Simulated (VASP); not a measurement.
Level of theory: PBEsol GGA, VASP's PBE PAW potentials (set 64) (plane waves; VASP).

A VASP calculation is set up with these files.

KPOINTS:
```
Automatic mesh
0
Gamma
8 8 8
0 0 0
```

**POSCAR**
```
Cu3Au
1.0
  3.7137840898   0.0000000000   0.0000000000
  0.0000000000   3.7137840898   0.0000000000
  0.0000000000   0.0000000000   3.7137840898
Cu Au
3 1
Cartesian
  0.0000000000   1.8568920449   1.8568920449
  1.8568920449   0.0000000000   1.8568920449
  1.8568920449   1.8568920449   0.0000000000
  0.0000000000   0.0000000000   0.0000000000
```

INCAR:
```
ALGO = Normal
EDIFF = 1E-8
EDIFFG = -0.001
ENCUT = 400
GGA = PS
IBRION = 1
ISIF = 2
ISMEAR = 1
LASPH = T
LCHARG = F
LMAXMIX = 6
LREAL = F
LWAVE = F
NELM = 100
NSW = 30
PREC = Accurate
SIGMA = 0.1
SYSTEM = Cu3Au
```

POTCAR, in this order: Cu Au (PBE.64 set). Program: vasp_std.

Output of the run:

File OUTCAR:
```
 ion  position               nearest neighbor table
   1  0.000  0.500  0.500-   2 2.63   3 2.63   4 2.63   3 2.63   4 2.63   2 2.63   4 2.63   4 2.63
                             2 2.63   3 2.63   3 2.63   2 2.63
   2  0.500  0.000  0.500-   1 2.63   3 2.63   4 2.63   3 2.63   4 2.63   1 2.63   3 2.63   3 2.63
                             1 2.63   4 2.63   4 2.63   1 2.63
   3  0.500  0.500  0.000-   1 2.63   2 2.63   4 2.63   1 2.63   2 2.63   2 2.63   4 2.63   2 2.63
                             1 2.63   4 2.63   1 2.63   4 2.63
   4  0.000  0.000  0.000-   1 2.63   2 2.63   3 2.63   1 2.63   2 2.63   1 2.63   3 2.63   1 2.63
                             2 2.63   3 2.63   2 2.63   3 2.63
  LATTYP: Found a simple cubic cell.
 ALAT       =     3.7137840898
 Subroutine PRICEL returns:
 Original cell was already a primitive cell.
 Subroutine GETGRP returns: Found 48 space group operations
The static configuration has the point symmetry O_h .
The dynamic configuration has the point symmetry O_h .
 Subroutine INISYM returns: Found 48 space group operations
 Subroutine IBZKPT returns following result:
 Found     35 irreducible k-points:

 Following reciprocal coordinates:
            Coordinates               Weight
  0.000000  0.000000  0.000000      1.000000
  0.125000  0.000000  0.000000      6.000000
  0.250000  0.000000  0.000000      6.000000
  0.375000  0.000000  0.000000      6.000000
  0.500000  0.000000  0.000000      3.000000
  0.125000  0.125000  0.000000     12.000000
  0.250000  0.125000  0.000000     24.000000
  0.375000  0.125000  0.000000     24.000000
  0.500000  0.125000  0.000000     12.000000
  0.250000  0.250000  0.000000     12.000000
  0.375000  0.250000  0.000000     24.000000
  0.500000  0.250000  0.000000     12.000000
  0.375000  0.375000  0.000000     12.000000
  0.500000  0.375000  0.000000     12.000000
  0.500000  0.500000  0.000000      3.000000
  0.125000  0.125000  0.125000      8.000000
  0.250000  0.125000  0.125000     24.000000
  0.375000  0.125000  0.125000     24.000000
...
```

### OSZICAR
```
       N       E                     dE             d eps       ncg     rms          rms(c)
DAV:   1     0.330585764823E+03    0.33059E+03   -0.17520E+04  1884   0.227E+03
DAV:   2     0.102139713742E+02   -0.32037E+03   -0.31162E+03  1828   0.412E+02
DAV:   3    -0.194636270080E+02   -0.29678E+02   -0.28355E+02  2318   0.166E+02
DAV:   4    -0.202859571427E+02   -0.82233E+00   -0.81850E+00  2510   0.299E+01
DAV:   5    -0.202973132975E+02   -0.11356E-01   -0.11348E-01  2624   0.281E+00    0.174E+01
DAV:   6    -0.184578034110E+02    0.18395E+01   -0.33041E+01  2072   0.130E+02    0.808E+00
DAV:   7    -0.170695330039E+02    0.13883E+01   -0.85216E+00  2252   0.955E+01    0.522E+00
DAV:   8    -0.170658255879E+02    0.37074E-02   -0.56588E-01  2496   0.863E+00    0.345E+00
DAV:   9    -0.170684813163E+02   -0.26557E-02   -0.36498E-01  2812   0.144E+01    0.212E+00
DAV:  10    -0.170331900062E+02    0.35291E-01   -0.17068E-01  2952   0.111E+01    0.169E-01
DAV:  11    -0.170342771532E+02   -0.10871E-02   -0.15273E-02  2546   0.135E+00    0.238E-01
DAV:  12    -0.170340974385E+02    0.17971E-03   -0.35248E-04  2790   0.254E-01    0.941E-02
DAV:  13    -0.170340513382E+02    0.46100E-04   -0.23281E-04  2740   0.171E-01    0.144E-02
DAV:  14    -0.170340519494E+02   -0.61114E-06   -0.16564E-05  2000   0.454E-02    0.106E-02
DAV:  15    -0.170340519982E+02   -0.48776E-07   -0.49083E-07  2810   0.898E-03    0.263E-03
DAV:  16    -0.170340519359E+02    0.62213E-07   -0.19178E-07  2834   0.114E-02    0.334E-03
DAV:  17    -0.170340519392E+02   -0.32369E-08   -0.26581E-08  1436   0.244E-03
   1 F= -.17034052E+02 E0= -.17033219E+02  d E =-.170341E+02
```

### OUTCAR
```
------------------------ aborting loop because EDIFF is reached ----------------------------------------
  FORCE on cell =-STRESS in cart. coord.  units (eV):
  Direction    XX          YY          ZZ          XY          YZ          ZX
  --------------------------------------------------------------------------------------
  Total        0.0067077      0.0067077      0.0067077      0.0000000     -0.0000000      0.0000000
  in kB        0.2098143      0.2098143      0.2098143      0.0000000     -0.0000000      0.0000000
  external PRESSURE =       0.2098143 kB  Pullay stress =       0.0000000 kB
  volume of cell :       51.22
      direct lattice vectors                 reciprocal lattice vectors
     3.713784090  0.000000000  0.000000000     0.269267134  0.000000000  0.000000000
     0.000000000  3.713784090  0.000000000     0.000000000  0.269267134  0.000000000
     0.000000000  0.000000000  3.713784090     0.000000000  0.000000000  0.269267134
  FREE ENERGIE OF THE ION-ELECTRON SYSTEM (eV)
  ---------------------------------------------------
  free  energy   TOTEN  =       -17.0340519392 eV

  energy  without entropy=      -17.0315522985  energy(sigma->0) =      -17.03321873

 reached required accuracy - stopping structural energy minimisation
```
(Selected blocks of OUTCAR.)

The compound is Cu3Au in the L1_2 structure. It was relaxed first. The start is the result of an earlier pass.
